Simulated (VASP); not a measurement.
Level of theory: PBE GGA, VASP's PBE PAW potentials (set 64) (plane waves; VASP 6.6.1).

VASP ran on this input.

INCAR:
```
SYSTEM = NbC
PREC = Normal; ENCUT = 450; LREAL = .FALSE.
LASPH = .TRUE.
EDIFF = 1E-5; NELM = 100; NELMIN = 4
ALGO = Fast; LMAXMIX = 4
ISMEAR = 1; SIGMA = 0.1
GGA = PE
IBRION = 2; NSW = 20; ISIF = 2
EDIFFG = -0.03
LWAVE = .FALSE.; LCHARG = .FALSE.
```

File POSCAR:
```
NbC
1.0
  0.0000000000   2.2413019013   2.2413019013
  2.2413019013   0.0000000000   2.2413019013
  2.2413019013   2.2413019013   0.0000000000
Nb C
1 1
direct
  0.0000000000   0.0000000000   0.0000000000
  0.5000000000   0.5000000000   0.5000000000
```

### KPOINTS
```
Automatic mesh
0
Gamma
16 16 16
0 0 0
```

POTCAR, in this order: Nb_sv C (PBE.64 set). Program: vasp_std.

Q: What will the output report for the number of irreducible k-points (NKPTS), largest plane-wave count, number of space-group operations, FFT grid (NGX, NGY, NGZ)?

A: 
| Quantity | Result |
|---|---|
| number of irreducible k-points (NKPTS) | 145 |
| largest plane-wave count | 531 |
| number of space-group operations | 48 |
| FFT grid (NGX, NGY, NGZ) | 16 × 16 × 16 |

The compound is NbC in the rock salt structure. It was relaxed first. The electron count is odd and the run is not spin-polarised, which forces a metal.
